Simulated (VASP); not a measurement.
# LaN (F-43m) in VASP: single point with PBEsol

Aim: the single point of LaN with PBEsol.

Everything below comes from runs of VASP 6.6.1. Logs are shortened: lines on timing, memory, paths and dates and some standing lists are left out, and cuts for length are marked.

### Step 1. Starting point

It takes space group F-43m (No. 216, cubic). Conventional cell: a = 5.605 Å, b = 5.605 Å, c = 5.605 Å, α = 90.00°, β = 90.00°, γ = 90.00°. La (site symmetry -43m) has 4 N at 2.43 Å as nearest neighbours. N (site symmetry -43m) is surrounded by 4 La at 2.43 Å.

The cell was built by a generator and needn't be a form met in nature.

### Step 2. Single point, PBEsol

INCAR reads:

```
  ALGO = Normal
  EDIFF = 1E-7
  ENCUT = 520
  GGA = PS
  ISIF = 2
  ISMEAR = 0
  LASPH = True
  LCHARG = True
  LELF = True
  LREAL = False
  LVHAR = True
  LWAVE = False
  NBANDS = 15
  NELM = 60
  PREC = Accurate
  SIGMA = 0.01
```

KPOINTS reads:

```
k-points
0
Gamma
  6 6 6
```

POSCAR reads:

```
LaN
1.0
    0.0000000000      2.8023844601      2.8023844601
    2.8023844601      0.0000000000      2.8023844601
    2.8023844601      2.8023844601      0.0000000000
La N
1 1
Direct
    0.0000000000      0.0000000000      0.0000000000
    0.2500000000      0.2500000000      0.2500000000
```

Potentials or basis: VASP PAW PBE potentials, release 64 (La, N).

Run with:

```bash
$ cat potpaw_PBE.64/La/POTCAR potpaw_PBE.64/N/POTCAR > POTCAR
$ mpirun -np 1 vasp_std > vasp.out
```

OUTCAR:

```text
EDIFF = 1E-7
   ENCUT = 520
   GGA = PS
   ISIF = 2
   ISMEAR = 0
   LASPH = True
   LREAL = False
   NELM = 60
   PREC = Accurate

 ion  position               nearest neighbor table
   1  0.000  0.000  0.000-   2 2.43   2 2.43   2 2.43   2 2.43
   2  0.250  0.250  0.250-   1 2.43   1 2.43   1 2.43   1 2.43

  LATTYP: Found a face centered cubic cell.
 ALAT       =     5.6047689202

  Lattice vectors:

 A1 = (   0.0000000000,   2.8023844601,   2.8023844601)
 A2 = (   2.8023844601,   0.0000000000,   2.8023844601)
 A3 = (   2.8023844601,   2.8023844601,   0.0000000000)

Analysis of symmetry for initial positions (statically):
=====================================================================
 Subroutine PRICEL returns:
 Original cell was already a primitive cell.

 Routine SETGRP: Setting up the symmetry group for a
 face centered cubic supercell.

 Subroutine GETGRP returns: Found 24 space group operations
 (whereof 24 operations were pure point group operations)
 out of a pool of 48 trial point group operations.

The static configuration has the point symmetry T_d .

Analysis of symmetry for dynamics (positions and initial velocities):
=====================================================================
 Subroutine PRICEL returns:
 Original cell was already a primitive cell.

 Routine SETGRP: Setting up the symmetry group for a
 face centered cubic supercell.

 Subroutine GETGRP returns: Found 24 space group operations
 (whereof 24 operations were pure point group operations)
 out of a pool of 48 trial point group operations.

The dynamic configuration has the point symmetry T_d .

 Subroutine INISYM returns: Found 24 space group operations
 (whereof 24 operations are pure point group operations),
 and found     1 'primitive' translations

----------------------------------------------------------------------------------------

                                     Primitive cell

  volume of cell :      44.0163

  direct lattice vectors                    reciprocal lattice vectors
     0.000000000  2.802384460  2.802384460    -0.178419488  0.178419488  0.178419488
     2.802384460  0.000000000  2.802384460     0.178419488 -0.178419488  0.178419488
     2.802384460  2.802384460  0.000000000     0.178419488  0.178419488 -0.178419488

  length of vectors
     3.963170110  3.963170110  3.963170110     0.309031618  0.309031618  0.309031618

  position of ions in fractional coordinates (direct lattice)
     0.000000000  0.000000000  0.000000000
     0.250000000  0.250000000  0.250000000

  ion indices of the primitive-cell ions
   primitive index   ion index
                 1           1
                 2           2

----------------------------------------------------------------------------------------

 KPOINTS: k-points

Automatic generation of k-mesh.
 Grid dimensions read from file:
 generate k-points for:    6    6    6

 Generating k-lattice:

  Cartesian coordinates                     Fractional coordinates (reciprocal lattice)
    -0.029736581  0.029736581  0.029736581     0.166666667  0.000000000  0.000000000
     0.029736581 -0.029736581  0.029736581     0.000000000  0.166666667  0.000000000
     0.029736581  0.029736581 -0.029736581     0.000000000  0.000000000  0.166666667

  Length of vectors
     0.051505270  0.051505270  0.051505270

  Shift w.r.t. Gamma in fractional coordinates (k-lattice)
     0.000000000  0.000000000  0.000000000

 Subroutine IBZKPT returns following result:
 ===========================================

 Found     16 irreducible k-points:

 Following reciprocal coordinates:
            Coordinates               Weight
  0.000000  0.000000  0.000000      1.000000
  0.166667  0.000000  0.000000      8.000000
  0.333333  0.000000  0.000000      8.000000
  0.500000  0.000000  0.000000      4.000000
  0.166667  0.166667  0.000000      6.000000
  0.333333  0.166667  0.000000     24.000000
[... 8 lines left out ...]
 -0.333333  0.333333  0.166667     24.000000
 -0.333333  0.500000  0.166667     12.000000
   k-points           NKPTS =     16   k-points in BZ     NKDIM =     16   number of bands    NBANDS=     15
   number of dos      NEDOS =    301   number of ions     NIONS =      2
   total plane-waves  NPLWV =  27000
   dimension x,y,z NGX =    30 NGY =   30 NGZ =   30
   dimension x,y,z NGXF=    60 NGYF=   60 NGZF=   60
   ions per type =               1   1
   NGX,Y,Z   is equivalent  to a cutoff of  12.58, 12.58, 12.58 a.u.
   NGXF,Y,Z  is equivalent  to a cutoff of  25.17, 25.17, 25.17 a.u.
 SYSTEM =  unknown system
   PREC   = accura    normal or accurate (medium, high low for compatibility)
   ISTART =      0    job   : 0-new  1-cont  2-samecut
   ICHARG =      2    charge: 1-file 2-atom 10-const
   ISPIN  =      1    spin polarized calculation?
   LNONCOLLINEAR =      F non collinear calculations
   LSORBIT =      F    spin-orbit coupling
   LASPH  =      T    aspherical Exc in radial PAW
   ENCUT  =  520.0 eV  38.22 Ry    6.18 a.u.   7.37  7.37  7.37*2*pi/ulx,y,z
   NELM   =     60;   NELMIN=  2; NELMDL= -5     # of ELM steps
   EDIFF  = 0.1E-06   stopping-criterion for ELM
   LREAL  =      F    real-space projection
   EDIFFG = 0.1E-05   stopping-criterion for IOM
   NSW    =      0    number of steps for IOM
   IBRION =     -1    ionic relax: 0-MD 1-quasi-New 2-CG
   NFREE  =      0    steps in history (QN), initial steepest desc. (CG)
   ISIF   =      2    stress and relaxation
   ISYM   =      2    0-nonsym 1-usesym 2-fastsym
   POTIM  = 0.5000    time-step for ionic-motion
   TEBEG  =    0.0;   TEEND  =   0.0 temperature during run
   PSTRESS=    0.0 pullay stress
   NELECT =      16.0000    total number of electrons
   NUPDOWN=      -1.0000    fix difference up-down
   EMIN   =  10.00;   EMAX   =-10.00  energy-range for DOS
   EFERMI =   0.00;   METHOD = LEGACY
   ISMEAR =     0;   SIGMA  =   0.01  broadening in eV -4-tet -1-fermi 0-gaus
   EFERMI_NEDOS =   21; number of points for ismear=-14 and -15
   IALGO  =     38    algorithm
   IMIX   =      4    mixing-type and parameters
     AMIX     =   0.40;   BMIX     =  1.00
     AMIX_MAG =   1.60;   BMIX_MAG =  1.00
  volume/ion in A,a.u.               =      22.01       148.52
  Fermi-wavevector in a.u.,A,eV,Ry     =   1.168361  2.207882 18.572875  1.365068
  Thomas-Fermi vector in A             =   2.304849
   LORBIT       =      0    0 simple, 1 ext, 2 COOP (PROOUT), +10 PAW based schemes
   GGA     = PS    functional components
   LHFCALC =     F    Hartree Fock is set to
   AEXX    =    0.0000 exact exchange contribution
   IVDW    =     0    specifies the selected vdW correction
   LEPSILON=     F    determine dielectric tensor
   LRPA    =     F    only Hartree local field effects (RPA)
 non-spin polarized calculation
 Gauss-broadening in eV      SIGMA  =   0.01
  energy-cutoff  :      520.00
  volume of cell :       44.02
 maximum number of plane-waves:      1243
 NGX is ok and might be reduce to    30
   NGX = 15   NGY = 15   NGZ = 15

 number of electron      16.0000001 magnetization

 Free energy of the ion-electron system (eV)
  ---------------------------------------------------
  ext. energy  EPLUGINS =         0.00000000
  ---------------------------------------------------
  free energy    TOTEN  =       -16.53037568 eV

  energy without entropy =      -16.53037568  energy(sigma->0) =      -16.53037568

 E-fermi :   5.9896     XC(G=0):  -9.7807

 val. band max:        5.9186826634   @ k =   0.5000   0.5000   0.0000
 cond. band min:       6.9918142725   @ k =   0.0000   0.0000   0.0000
 fundamental gap:      1.0731316091
 Fermi energy:         5.9895787594

 k-point     1 :       0.0000    0.0000    0.0000
  band No.  band energies     occupation
      1     -24.9161      2.00000
      2      -8.2639      2.00000
      3      -8.2639      2.00000
      4      -8.2639      2.00000
      5      -5.6066      2.00000
      6       3.9585      2.00000
      7       3.9585      2.00000
      8       3.9585      2.00000
      9       6.9918      0.00000
     10       9.8058      0.00000
     11       9.8058      0.00000
     12       9.8058      0.00000
     13      10.4179      0.00000
     14      10.4179      0.00000
     15      10.4179      0.00000

 k-point     2 :       0.1667    0.0000    0.0000
  band No.  band energies     occupation
      1     -24.8812      2.00000
      2      -8.8556      2.00000
      3      -8.3086      2.00000
      4      -8.3086      2.00000
      5      -5.1341      2.00000
      6       3.9465      2.00000
      7       4.1317      2.00000
      8       4.1317      2.00000
      9       7.7835      0.00000
     10       9.6858      0.00000
     11       9.6858      0.00000
     12       9.7379      0.00000
     13      10.3113      0.00000
     14      10.3113      0.00000
     15      10.4219      0.00000

 k-point     3 :       0.3333    0.0000    0.0000
  band No.  band energies     occupation
      1     -24.8098      2.00000
      2      -9.6931      2.00000
      3      -8.3955      2.00000
      4      -8.3955      2.00000
      5      -4.6094      2.00000
      6       4.4266      2.00000
      7       4.4266      2.00000
      8       4.5804      2.00000
      9       8.4800      0.00000
     10       9.6280      0.00000
     11       9.6280      0.00000
     12       9.7535      0.00000
     13      10.2707      0.00000
     14      10.2707      0.00000
     15      10.4297      0.00000

 k-point     4 :       0.5000    0.0000    0.0000
  band No.  band energies     occupation
      1     -24.7735      2.00000
      2     -10.0317      2.00000
      3      -8.4378      2.00000
      4      -8.4378      2.00000
      5      -4.4593      2.00000
      6       4.5403      2.00000
      7       4.5403      2.00000
      8       5.2827      2.00000
      9       8.4589      0.00000
     10       9.6380      0.00000
     11       9.7040      0.00000
     12       9.7040      0.00000
     13      10.2821      0.00000
     14      10.2821      0.00000
     15      10.4337      0.00000
[... 163 lines left out ...]
 k-point    14 :       0.5000    0.3333    0.1667
  band No.  band energies     occupation
      1     -24.7622      2.00000
      2      -9.8426      2.00000
      3      -8.8073      2.00000
      4      -8.5539      2.00000
      5      -4.1500      2.00000
      6       4.0358      2.00000
      7       4.8786      2.00000
      8       5.3232      2.00000
      9       8.4115      0.00000
     10       9.1858      0.00000
     11       9.8649      0.00000
     12       9.9956      0.00000
     13      10.1815      0.00000
     14      10.3380      0.00000
     15      10.4984      0.00000

 k-point    15 :      -0.3333    0.3333    0.1667
  band No.  band energies     occupation
      1     -24.7379      2.00000
      2      -9.9557      2.00000
      3      -8.9486      2.00000
      4      -8.6208      2.00000
      5      -3.9773      2.00000
      6       4.5208      2.00000
      7       4.7194      2.00000
      8       5.5849      2.00000
      9       8.1662      0.00000
     10       9.3390      0.00000
     11       9.8238      0.00000
     12       9.9574      0.00000
     13      10.2494      0.00000
     14      10.2883      0.00000
     15      10.4911      0.00000

 k-point    16 :      -0.3333    0.5000    0.1667
  band No.  band energies     occupation
      1     -24.7260      2.00000
      2     -10.0242      2.00000
      3      -8.9061      2.00000
      4      -8.7304      2.00000
      5      -3.9198      2.00000
      6       3.9894      2.00000
      7       5.3003      2.00000
      8       5.7390      2.00000
      9       8.1718      0.00000
     10       9.2405      0.00000
     11       9.8895      0.00000
     12      10.0157      0.00000
     13      10.1991      0.00000
     14      10.3521      0.00000
     15      10.5194      0.00000

------------------------ aborting loop because EDIFF is reached ----------------------------------------

  FORCE on cell =-STRESS in cart. coord.  units (eV):
  Direction    XX          YY          ZZ          XY          YZ          ZX
  --------------------------------------------------------------------------------------
  -------------------------------------------------------------------------------------
  Total       -0.7718235     -0.7718235     -0.7718235     -0.0000000     -0.0000000      0.0000000
  in kB      -28.0941194    -28.0941194    -28.0941194     -0.0000000     -0.0000000      0.0000000
  external PRESSURE =     -28.0941194 kB  Pullay stress =       0.0000000 kB

 VOLUME and BASIS-vectors are now :
 -----------------------------------------------------------------------------
  energy-cutoff  :      520.00
  volume of cell :       44.02
      direct lattice vectors                 reciprocal lattice vectors
     0.000000000  2.802384460  2.802384460    -0.178419488  0.178419488  0.178419488
     2.802384460  0.000000000  2.802384460     0.178419488 -0.178419488  0.178419488
     2.802384460  2.802384460  0.000000000     0.178419488  0.178419488 -0.178419488

 POSITION                                       TOTAL-FORCE (eV/Angst)
 -----------------------------------------------------------------------------------
      0.00000      0.00000      0.00000        -0.000000      0.000000     -0.000000
      1.40119      1.40119      1.40119         0.000000     -0.000000      0.000000
 -----------------------------------------------------------------------------------
    total drift:                                0.000000      0.000000      0.000000

  FREE ENERGIE OF THE ION-ELECTRON SYSTEM (eV)
  ---------------------------------------------------
  free  energy   TOTEN  =       -16.5303756807 eV

  energy  without entropy=      -16.5303756807  energy(sigma->0) =      -16.53037568
```

Run time: 15 s. Hardware: 1 thread of AMD EPYC 7R13 (Zen 3), shared host; peak memory 0.15 GiB.

Results:

```yaml
Free_energy: -16.5304 eV
Pressure: -2.8 GPa
Band_gap_on_the_k_mesh: 1.07 eV, indirect (least direct gap 2.17 eV)
```

Caveat: the PAW data sets were made with another functional, which shifts forces and pressure a little; spin-orbit coupling is left out, which moves the levels of the heavy elements. A hybrid or GW would open this gap; PBEsol tends to underestimate it.
